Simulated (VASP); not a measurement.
# RbHPbCl2 (P4/mmm) in VASP: single point with PBE

Aim: the single point of RbHPbCl2 with PBE.

Everything below comes from runs of VASP 6.6.1. Logs are shortened: lines on timing, memory, paths and dates and some standing lists are left out, and cuts for length are marked.

**1. The cell of the first run**

Symmetry: P4/mmm, No. 123, tetragonal system. The conventional cell has a = 5.555 Å, b = 5.555 Å, c = 5.555 Å, α = 90.00°, β = 90.00°, γ = 90.00°. Within 5.2 Å of Rb (site symmetry 4/mmm) lie 8 Cl at 3.93 Å and 4 H at 3.93 Å and 8 Pb at 4.81 Å. Within 3.7 Å of Pb (site symmetry 4/mmm) lie 4 Cl at 2.78 Å and 2 H at 2.78 Å. Within 3.7 Å of Cl (site symmetry mmm) lie 2 Pb at 2.78 Å. Within 3.7 Å of H (site symmetry 4/mmm) lie 2 Pb at 2.78 Å.

**2. Single point, PBE**

INCAR reads:

```
SYSTEM = RbHPbCl2
PREC     = Accurate       ! precision mode
ENCUT    = 520            ! plane-wave cutoff, eV
EDIFF    = 1E-6           ! SCF threshold, eV
ISMEAR   = 0              ! smearing method
SIGMA    = 0.1            ! smearing width, eV
LREAL    = .False.        ! projectors in reciprocal space
LASPH    = .True.         ! aspherical terms in the spheres
NELM     = 60             ! most SCF steps
ALGO     = Normal         ! electronic algorithm
ISIF     = 2              ! what is computed and relaxed
LWAVE    = .False.        ! write WAVECAR
LCHARG   = .False.        ! write CHGCAR
GGA      = PE             ! functional
NBANDS   = 27             ! bands
```

KPOINTS reads:

```
regular mesh
0
Gamma
  4 4 4
  0 0 0
```

POSCAR reads:

```
RbHPbCl2
1.0
    5.5548666700      0.0000000000      0.0000000000
    0.0000000000      5.5548666700      0.0000000000
    0.0000000000      0.0000000000      5.5548666700
Rb Pb Cl H
1 1 2 1
Direct
    0.0000000000      0.0000000000      0.0000000000
    0.5000000000      0.5000000000      0.5000000000
    0.5000000000      0.0000000000      0.5000000000
    0.0000000000      0.5000000000      0.5000000000
    0.5000000000      0.5000000000      0.0000000000
```

Potentials or basis: VASP PAW PBE potentials, release 64 (Rb_sv, Pb_d, Cl, H).

Command:

```bash
> cat potpaw_PBE.64/Rb_sv/POTCAR potpaw_PBE.64/Pb_d/POTCAR potpaw_PBE.64/Cl/POTCAR potpaw_PBE.64/H/POTCAR > POTCAR
> mpirun -np 1 vasp_std > vasp.out
```

OUTCAR:

```text
SYSTEM = RbHPbCl2
   PREC = Accurate
   ENCUT = 520
   EDIFF = 1E-6
   ISMEAR = 0
   LREAL = .False.
   LASPH = .True.
   NELM = 60
   ISIF = 2
   GGA = PE

 ion  position               nearest neighbor table
   1  0.000  0.000  0.000-   3 3.93   4 3.93   3 3.93   4 3.93   4 3.93   4 3.93   3 3.93   3 3.93
                             2 4.81   2 4.81   2 4.81   2 4.81   2 4.81   2 4.81   2 4.81   2 4.81
   2  0.500  0.500  0.500-   3 2.78   4 2.78   3 2.78   4 2.78   1 4.81   1 4.81   1 4.81   1 4.81
                             1 4.81   1 4.81   1 4.81   1 4.81
   3  0.500  0.000  0.500-   2 2.78   2 2.78   1 3.93   1 3.93   1 3.93   1 3.93
   4  0.000  0.500  0.500-   2 2.78   2 2.78   1 3.93   1 3.93   1 3.93   1 3.93
   5  0.500  0.500  0.000-

  LATTYP: Found a simple cubic cell.
 ALAT       =     5.5548666700

  Lattice vectors:

 A1 = (   5.5548666700,   0.0000000000,   0.0000000000)
 A2 = (   0.0000000000,   5.5548666700,   0.0000000000)
 A3 = (   0.0000000000,   0.0000000000,   5.5548666700)

Analysis of symmetry for initial positions (statically):
=====================================================================
 Subroutine PRICEL returns:
 Original cell was already a primitive cell.

 Routine SETGRP: Setting up the symmetry group for a
 simple cubic supercell.

 Subroutine GETGRP returns: Found 16 space group operations
 (whereof 16 operations were pure point group operations)
 out of a pool of 48 trial point group operations.

The static configuration has the point symmetry D_4h.

Analysis of symmetry for dynamics (positions and initial velocities):
=====================================================================
 Subroutine PRICEL returns:
 Original cell was already a primitive cell.

 Routine SETGRP: Setting up the symmetry group for a
 simple cubic supercell.

 Subroutine GETGRP returns: Found 16 space group operations
 (whereof 16 operations were pure point group operations)
 out of a pool of 48 trial point group operations.

The dynamic configuration has the point symmetry D_4h.

 Subroutine INISYM returns: Found 16 space group operations
 (whereof 16 operations are pure point group operations),
 and found     1 'primitive' translations

----------------------------------------------------------------------------------------

                                     Primitive cell

  volume of cell :     171.4040

  direct lattice vectors                    reciprocal lattice vectors
     5.554866670  0.000000000  0.000000000     0.180022323  0.000000000  0.000000000
     0.000000000  5.554866670  0.000000000     0.000000000  0.180022323  0.000000000
     0.000000000  0.000000000  5.554866670     0.000000000  0.000000000  0.180022323

  length of vectors
     5.554866670  5.554866670  5.554866670     0.180022323  0.180022323  0.180022323

  position of ions in fractional coordinates (direct lattice)
     0.000000000  0.000000000  0.000000000
     0.500000000  0.500000000  0.500000000
     0.500000000  0.000000000  0.500000000
     0.000000000  0.500000000  0.500000000
     0.500000000  0.500000000  0.000000000

  ion indices of the primitive-cell ions
   primitive index   ion index
                 1           1
                 2           2
                 3           3
                 4           4
                 5           5

----------------------------------------------------------------------------------------

 KPOINTS: regular mesh

Automatic generation of k-mesh.
 Grid dimensions read from file:
 generate k-points for:    4    4    4

 Generating k-lattice:

  Cartesian coordinates                     Fractional coordinates (reciprocal lattice)
     0.045005581  0.000000000  0.000000000     0.250000000  0.000000000  0.000000000
     0.000000000  0.045005581  0.000000000     0.000000000  0.250000000  0.000000000
     0.000000000  0.000000000  0.045005581     0.000000000  0.000000000  0.250000000

  Length of vectors
     0.045005581  0.045005581  0.045005581

  Shift w.r.t. Gamma in fractional coordinates (k-lattice)
     0.000000000  0.000000000  0.000000000

 Subroutine IBZKPT returns following result:
 ===========================================

 Found     18 irreducible k-points:

 Following reciprocal coordinates:
            Coordinates               Weight
  0.000000  0.000000  0.000000      1.000000
  0.250000  0.000000  0.000000      4.000000
  0.000000  0.000000  0.250000      2.000000
  0.500000  0.000000  0.000000      2.000000
  0.000000  0.000000  0.500000      1.000000
  0.250000  0.250000  0.000000      4.000000
[... 10 lines left out ...]
  0.250000  0.500000  0.500000      4.000000
  0.500000  0.500000  0.500000      1.000000
   k-points           NKPTS =     18   k-points in BZ     NKDIM =     18   number of bands    NBANDS=     27
   number of dos      NEDOS =    301   number of ions     NIONS =      5
   total plane-waves  NPLWV =  74088
   dimension x,y,z NGX =    42 NGY =   42 NGZ =   42
   dimension x,y,z NGXF=    84 NGYF=   84 NGZF=   84
   ions per type =               1   1   2   1
   NGX,Y,Z   is equivalent  to a cutoff of  12.57, 12.57, 12.57 a.u.
   NGXF,Y,Z  is equivalent  to a cutoff of  25.14, 25.14, 25.14 a.u.
 SYSTEM =  RbHPbCl2
   PREC   = accura    normal or accurate (medium, high low for compatibility)
   ISTART =      0    job   : 0-new  1-cont  2-samecut
   ICHARG =      2    charge: 1-file 2-atom 10-const
   ISPIN  =      1    spin polarized calculation?
   LNONCOLLINEAR =      F non collinear calculations
   LSORBIT =      F    spin-orbit coupling
   LASPH  =      T    aspherical Exc in radial PAW
   ENCUT  =  520.0 eV  38.22 Ry    6.18 a.u.  10.33 10.33 10.33*2*pi/ulx,y,z
   NELM   =     60;   NELMIN=  2; NELMDL= -5     # of ELM steps
   EDIFF  = 0.1E-05   stopping-criterion for ELM
   LREAL  =      F    real-space projection
   EDIFFG = 0.1E-04   stopping-criterion for IOM
   NSW    =      0    number of steps for IOM
   IBRION =     -1    ionic relax: 0-MD 1-quasi-New 2-CG
   NFREE  =      0    steps in history (QN), initial steepest desc. (CG)
   ISIF   =      2    stress and relaxation
   ISYM   =      2    0-nonsym 1-usesym 2-fastsym
   POTIM  = 0.5000    time-step for ionic-motion
   TEBEG  =    0.0;   TEEND  =   0.0 temperature during run
   PSTRESS=    0.0 pullay stress
   NELECT =      38.0000    total number of electrons
   NUPDOWN=      -1.0000    fix difference up-down
   EMIN   =  10.00;   EMAX   =-10.00  energy-range for DOS
   EFERMI =   0.00;   METHOD = LEGACY
   ISMEAR =     0;   SIGMA  =   0.10  broadening in eV -4-tet -1-fermi 0-gaus
   EFERMI_NEDOS =   21; number of points for ismear=-14 and -15
   IALGO  =     38    algorithm
   IMIX   =      4    mixing-type and parameters
     AMIX     =   0.40;   BMIX     =  1.00
     AMIX_MAG =   1.60;   BMIX_MAG =  1.00
  volume/ion in A,a.u.               =      34.28       231.34
  Fermi-wavevector in a.u.,A,eV,Ry     =   0.990822  1.872382 13.357229  0.981729
  Thomas-Fermi vector in A             =   2.122520
   LORBIT       =      0    0 simple, 1 ext, 2 COOP (PROOUT), +10 PAW based schemes
   GGA     = PE    functional components
   LHFCALC =     F    Hartree Fock is set to
   AEXX    =    0.0000 exact exchange contribution
   IVDW    =     0    specifies the selected vdW correction
   LEPSILON=     F    determine dielectric tensor
   LRPA    =     F    only Hartree local field effects (RPA)
 non-spin polarized calculation
 Gauss-broadening in eV      SIGMA  =   0.10
  energy-cutoff  :      520.00
  volume of cell :      171.40
 maximum number of plane-waves:      4645
 NGX is ok and might be reduce to    42
   NGX = 21   NGY = 21   NGZ = 21

 number of electron      37.9999992 magnetization

 Free energy of the ion-electron system (eV)
  ---------------------------------------------------
  ext. energy  EPLUGINS =         0.00000000
  ---------------------------------------------------
  free energy    TOTEN  =       -15.64240920 eV

  energy without entropy =      -15.64240920  energy(sigma->0) =      -15.64240920

 E-fermi :   1.4832     XC(G=0):  -7.1246

 val. band max:        1.0669626687   @ k =   0.5000   0.5000   0.0000
 cond. band min:       2.0507148384   @ k =   0.5000   0.5000   0.0000
 fundamental gap:      0.9837521697
 Fermi energy:         1.4832180408

 k-point     1 :       0.0000    0.0000    0.0000
  band No.  band energies     occupation
      1     -26.3919      2.00000
      2     -16.1662      2.00000
      3     -15.9441      2.00000
      4     -15.8738      2.00000
      5     -15.8331      2.00000
      6     -15.8331      2.00000
[... 19 lines left out ...]
     26       6.5571      0.00000
     27       6.6200      0.00000

 k-point     2 :       0.2500    0.0000    0.0000
  band No.  band energies     occupation
      1     -26.3918      2.00000
      2     -16.1265      2.00000
      3     -15.9087      2.00000
      4     -15.8747      2.00000
      5     -15.8339      2.00000
      6     -15.8330      2.00000
[... 19 lines left out ...]
     26       6.7231      0.00000
     27       7.0900      0.00000

 k-point     3 :       0.0000    0.0000    0.2500
  band No.  band energies     occupation
      1     -26.3918      2.00000
      2     -16.1661      2.00000
      3     -15.9431      2.00000
      4     -15.8738      2.00000
      5     -15.8333      2.00000
      6     -15.8333      2.00000
[... 19 lines left out ...]
     26       6.6777      0.00000
     27       6.6791      0.00000

 k-point     4 :       0.5000    0.0000    0.0000
  band No.  band energies     occupation
      1     -26.3916      2.00000
      2     -16.0972      2.00000
      3     -15.8756      2.00000
      4     -15.8557      2.00000
      5     -15.8348      2.00000
      6     -15.8330      2.00000
[... 19 lines left out ...]
     26       6.9513      0.00000
     27       7.7871      0.00000
[... 336 lines left out ...]
      4     -15.8350      2.00000
      5     -15.8350      2.00000
      6     -15.8322      2.00000
[... 19 lines left out ...]
     26       7.1799      0.00000
     27       7.1800      0.00000

 k-point    17 :       0.2500    0.5000    0.5000
  band No.  band energies     occupation
      1     -26.3912      2.00000
      2     -16.0242      2.00000
      3     -15.8765      2.00000
      4     -15.8469      2.00000
      5     -15.8352      2.00000
      6     -15.8343      2.00000
[... 19 lines left out ...]
     26       6.7399      0.00000
     27       6.8218      0.00000

 k-point    18 :       0.5000    0.5000    0.5000
  band No.  band energies     occupation
      1     -26.3911      2.00000
      2     -15.9527      2.00000
      3     -15.8774      2.00000
      4     -15.8352      2.00000
      5     -15.8352      2.00000
      6     -15.8306      2.00000
[... 19 lines left out ...]
     26       6.7290      0.00000
     27       6.7290      0.00000

------------------------ aborting loop because EDIFF is reached ----------------------------------------

  FORCE on cell =-STRESS in cart. coord.  units (eV):
  Direction    XX          YY          ZZ          XY          YZ          ZX
  --------------------------------------------------------------------------------------
  -------------------------------------------------------------------------------------
  Total        2.0232007      2.0232007     -4.3577112      0.0000000     -0.0000000     -0.0000000
  in kB       18.9116159     18.9116159    -40.7331601      0.0000000     -0.0000000     -0.0000000
  external PRESSURE =      -0.9699761 kB  Pullay stress =       0.0000000 kB

 VOLUME and BASIS-vectors are now :
 -----------------------------------------------------------------------------
  energy-cutoff  :      520.00
  volume of cell :      171.40
      direct lattice vectors                 reciprocal lattice vectors
     5.554866670  0.000000000  0.000000000     0.180022323  0.000000000  0.000000000
     0.000000000  5.554866670  0.000000000     0.000000000  0.180022323  0.000000000
     0.000000000  0.000000000  5.554866670     0.000000000  0.000000000  0.180022323

 POSITION                                       TOTAL-FORCE (eV/Angst)
 -----------------------------------------------------------------------------------
      0.00000      0.00000      0.00000         0.000000      0.000000      0.000000
      2.77743      2.77743      2.77743         0.000000      0.000000      0.000000
      2.77743      0.00000      2.77743         0.000000      0.000000      0.000000
      0.00000      2.77743      2.77743         0.000000      0.000000      0.000000
      2.77743      2.77743      0.00000         0.000000      0.000000      0.000000
 -----------------------------------------------------------------------------------
    total drift:                                0.000000     -0.000000     -0.000000

  FREE ENERGIE OF THE ION-ELECTRON SYSTEM (eV)
  ---------------------------------------------------
  free  energy   TOTEN  =       -15.6424091980 eV

  energy  without entropy=      -15.6424091980  energy(sigma->0) =      -15.64240920
```

It took 47 s on 1 thread of Intel Xeon 6975P-C (Granite Rapids), shared host; peak memory 0.3 GiB.

Results:

| Property | Result |
| --- | --- |
| Free energy | -15.6424 eV |
| Pressure | -0.1 GPa |
| Band gap on the k mesh | 0.98 eV, direct |

Caveat: spin-orbit coupling is left out, which moves the levels of the heavy elements. A k mesh can miss the band edges.
